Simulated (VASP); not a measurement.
# EuMnB2 (Amm2) in VASP: single point with PBE+U

Aim: the single point of EuMnB2 with PBE+U.

All numbers are computed with VASP 6.6.1; they aren't measurements. Logs are shortened: lines on timing, memory, paths and dates and some standing lists are left out, and cuts for length are marked.

### Step 1. The cell of the first run

It takes space group Amm2 (No. 38, orthorhombic). Conventional cell: a = 4.239 Å, b = 4.855 Å, c = 6.285 Å, α = 90.00°, β = 90.00°, γ = 90.00°. Eu (site symmetry mm2) has 8 B at 2.92 to 2.96 Å and 6 Mn at 3.28 to 3.31 Å within 3.8 Å. Mn (site symmetry mm2) has 4 B at 2.01 to 2.09 Å within 2.7 Å. B (site symmetry m) has 1 B at 1.67 Å and 2 Mn at 2.01 to 2.09 Å within 2.2 Å.

### Step 2. Single point, PBE+U, collinear spin, ferrimagnetic start

INCAR reads:

```
SYSTEM = EuMnB2
  PREC = Accurate
  ENCUT = 520
  EDIFF = 1E-6
  ISMEAR = -1
  SIGMA = 0.05
  LREAL = .False.
  LASPH = .True.
  NELM = 150
  ALGO = Normal
  ISIF = 2
  LWAVE = .False.
  LCHARG = .False.
  ISPIN = 2
  MAGMOM = 6.8 -1.9 0 0
  LORBIT = 11
  LMAXMIX = 6
  LDAU = .True.
  LDAUTYPE = 2
  LDAUL = 3 -1 -1
  LDAUU = 6 0 0
  LDAUJ = 0 0 0
  LDAUPRINT = 1
  GGA = PE
  NBANDS = 30
  KPAR = 4
```

KPOINTS reads:

```
regular mesh
0
Gamma
  10 12 12
  0 0 0
```

POSCAR reads:

```
EuMnB2
1.0
    4.2394599600      0.0000000000      0.0000000000
    0.0000000000      2.4276899700      3.1423803900
    0.0000000000     -2.4276899700      3.1423803900
Eu Mn B
1 1 2
Direct
    0.0000000000      0.9902550900      0.9902550900
    0.5000000000      0.3951551100      0.3951551100
    0.5000000000      0.8718602500      0.5277169900
    0.5000000000      0.5277169900      0.8718602500
```

Potentials or basis: VASP PAW PBE potentials, release 64 (Eu, Mn_pv, B).

Started as:

```console
cat potpaw_PBE.64/Eu/POTCAR potpaw_PBE.64/Mn_pv/POTCAR potpaw_PBE.64/B/POTCAR > POTCAR
mpirun -np 4 vasp_std > vasp.out
```

OUTCAR:

```text
SYSTEM = EuMnB2
   PREC = Accurate
   ENCUT = 520
   EDIFF = 1E-6
   ISMEAR = -1
   LREAL = .False.
   LASPH = .True.
   NELM = 150
   ISIF = 2
   ISPIN = 2
   LORBIT = 11
   GGA = PE

 ion  position               nearest neighbor table
   1  0.000  0.990  0.990-   2 3.28   2 3.28   2 3.28   2 3.28   2 3.31   2 3.31
   2  0.500  0.395  0.395-   4 2.01   3 2.01   3 2.09   4 2.09   1 3.28   1 3.28   1 3.28   1 3.28
                             1 3.31   1 3.31
   3  0.500  0.872  0.528-   4 1.67   2 2.01   2 2.09
   4  0.500  0.528  0.872-   3 1.67   2 2.01   2 2.09

  LATTYP: Found a base centered orthorhombic cell.
 ALAT       =     4.8553799400
 B/A-ratio  =     1.2943911409
 C/A-ratio  =     0.8731469035

  Lattice vectors:

 A1 = (   0.0000000000,   2.4276899700,  -3.1423803900)
 A2 = (   0.0000000000,   2.4276899700,   3.1423803900)
 A3 = (   4.2394599600,   0.0000000000,   0.0000000000)

Analysis of symmetry for initial positions (statically):
=====================================================================
 Subroutine PRICEL returns:
 Original cell was already a primitive cell.

 Routine SETGRP: Setting up the symmetry group for a
 base centered orthorhombic supercell.

 Subroutine GETGRP returns: Found  4 space group operations
 (whereof  4 operations were pure point group operations)
 out of a pool of  8 trial point group operations.

The static configuration has the point symmetry C_2v.

Analysis of symmetry for dynamics (positions and initial velocities):
=====================================================================
 Subroutine PRICEL returns:
 Original cell was already a primitive cell.

 Routine SETGRP: Setting up the symmetry group for a
 base centered orthorhombic supercell.

 Subroutine GETGRP returns: Found  4 space group operations
 (whereof  4 operations were pure point group operations)
 out of a pool of  8 trial point group operations.

The dynamic configuration has the point symmetry C_2v.

Analysis of structural, dynamic, and magnetic symmetry:
=====================================================================
 Subroutine PRICEL returns:
[... 191 lines left out ...]
  o =  0.9610  v =  0.0000  0.0000  0.0000  0.0000  0.7356  0.0000  0.6774  0.0000  0.0000  0.0000  0.0000  0.0000  0.0000  0.0000      0.0000  0.0000  0.0000  0.0000  0.0000  0.0000  0.0000  0.0000  0.0000  0.0000  0.0000  0.0000  0.0000  0.0000
  o =  0.9699  v =  0.0000  0.0000  0.0000  0.0000 -0.6774  0.0000  0.7356  0.0000  0.0000  0.0000  0.0000  0.0000  0.0000  0.0000      0.0000  0.0000  0.0000  0.0000  0.0000  0.0000  0.0000  0.0000  0.0000  0.0000  0.0000  0.0000  0.0000  0.0000
  o =  0.9705  v =  0.0000  0.0000  0.0000 -0.7140  0.0000 -0.7002  0.0000  0.0000  0.0000  0.0000  0.0000  0.0000  0.0000  0.0000      0.0000  0.0000  0.0000  0.0000  0.0000  0.0000  0.0000  0.0000  0.0000  0.0000  0.0000  0.0000  0.0000  0.0000
  o =  0.9706  v =  0.2162 -0.0000  0.9764  0.0000  0.0000  0.0000  0.0000  0.0000  0.0000  0.0000  0.0000  0.0000  0.0000  0.0000      0.0000  0.0000  0.0000  0.0000  0.0000  0.0000  0.0000  0.0000  0.0000  0.0000  0.0000  0.0000  0.0000  0.0000

 number of electron      35.9999994 magnetization       4.9413086

 Free energy of the ion-electron system (eV)
  ---------------------------------------------------
  ext. energy  EPLUGINS =         0.00000000
  ---------------------------------------------------
  free energy    TOTEN  =       -32.24814959 eV

  energy without entropy =      -32.21900683  energy(sigma->0) =      -32.23357821

 E-fermi :   3.5575     XC(G=0): -10.6127

 val. band max:        3.5537797135   @ k =   0.3000   0.4167   0.1667
 cond. band min:       3.5575667949   @ k =   0.3000   0.3333   0.1667
 fundamental gap:      0.0037870814
 Fermi energy:         3.5575234004

 spin component 1

 k-point     1 :       0.0000    0.0000    0.0000
  band No.  band energies     occupation
      1     -43.1653      1.00000
      2     -43.0100      1.00000
      3     -42.7060      1.00000
      4     -36.0356      1.00000
      5     -14.9008      1.00000
      6     -14.8484      1.00000
[... 1577 lines left out ...]
     29      13.2119      0.00000
     30      13.2735      0.00000

 [... further k-points ...]

------------------------ aborting loop because EDIFF is reached ----------------------------------------

  FORCE on cell =-STRESS in cart. coord.  units (eV):
  Direction    XX          YY          ZZ          XY          YZ          ZX
  --------------------------------------------------------------------------------------
  -------------------------------------------------------------------------------------
  Total       -0.3947018     -0.2009371     -0.0398974      0.0000000      0.0000000      0.0000000
  in kB       -9.7765856     -4.9771205     -0.9882402      0.0000000      0.0000000      0.0000000
  external PRESSURE =      -5.2473154 kB  Pullay stress =       0.0000000 kB

 VOLUME and BASIS-vectors are now :
 -----------------------------------------------------------------------------
  energy-cutoff  :      520.00
  volume of cell :       64.68
      direct lattice vectors                 reciprocal lattice vectors
     4.239459960  0.000000000  0.000000000     0.235879100  0.000000000  0.000000000
     0.000000000  2.427689970  3.142380390     0.000000000  0.205957106  0.159115046
     0.000000000 -2.427689970  3.142380390     0.000000000 -0.205957106  0.159115046

 POSITION                                       TOTAL-FORCE (eV/Angst)
 -----------------------------------------------------------------------------------
      0.00000      0.00000      6.22352         0.000000      0.000000      0.002037
      2.11973      0.00000      2.48346         0.000000      0.000000     -0.027020
      2.11973      0.83547      4.39800         0.000000      0.066904      0.012491
      2.11973     -0.83547      4.39800         0.000000     -0.066904      0.012491
 -----------------------------------------------------------------------------------
    total drift:                                0.000000      0.000001     -0.002046

  FREE ENERGIE OF THE ION-ELECTRON SYSTEM (eV)
  ---------------------------------------------------
  free  energy   TOTEN  =       -32.2481495921 eV

  energy  without entropy=      -32.2190068310  energy(sigma->0) =      -32.23357821

 total charge

# of ion       s       p       d       f       tot
--------------------------------------------------
    1        2.042   5.774   0.329   6.695  14.840
    2        0.399   6.346   5.102   0.000  11.847
    3        0.753   1.080   0.000   0.000   1.833
    4        0.753   1.080   0.000   0.000   1.833
--------------------------------------------------
tot          3.947  14.281   5.431   6.695  30.354

 magnetization (x)

# of ion       s       p       d       f       tot
--------------------------------------------------
    1       -0.009  -0.109   0.082   6.677   6.641
    2       -0.033  -0.027  -2.161   0.000  -2.221
    3        0.010   0.074   0.000   0.000   0.084
    4        0.010   0.074   0.000   0.000   0.084
--------------------------------------------------
tot         -0.023   0.012  -2.079   6.677   4.587
```

stdout:

```text
POSCAR found type information on POSCAR EuMnB
 POSCAR found :  3 types and       4 ions
 scaLAPACK will be used
 LDA part: xc-table for (Slater+PW92), standard interpolation
 POSCAR, INCAR and KPOINTS ok, starting setup
 FFT: planning ... GRIDC
 FFT: planning ... GRID_SOFT
 FFT: planning ... GRID
 WAVECAR not read
 entering main loop
```

Run time: 5.3 min. Hardware: 4 MPI ranks of Intel Xeon Platinum 8259CL at 2.50GHz (Skylake/Cascade Lake), shared host; peak memory 0.85 GiB.

Results:

```yaml
Free_energy: -32.2481 eV
Pressure: -0.5 GPa
Largest_force: 0.068 eV/Å
Net_moment: 4.94 μB per cell
Site_moments: Eu +6.64; Mn -2.22; B +0.08 μB
Valence_electrons_inside_the_program's_atomic_spheres: Eu 14.84; Mn 11.85; B 1.83
```

Forces on the atoms (eV/Å):
```
Eu   0.000  0.000  0.002
Mn   0.000  0.000 -0.027
B    0.000  0.067  0.012
B    0.000 -0.067  0.012
```

Eigenvalues of the final occupation matrices:
| site | spin | trace | eigenvalues |
| --- | --- | --- | --- |
| site 1 f | 1 | 6.69 | 0.93 0.94 0.95 0.96 0.97 0.97 0.97 |
| site 1 f | 2 | 0.01 | 0.00 0.00 0.00 0.00 0.00 0.00 0.00 |

Caveat: spin-orbit coupling is left out, which moves the levels of the heavy elements.
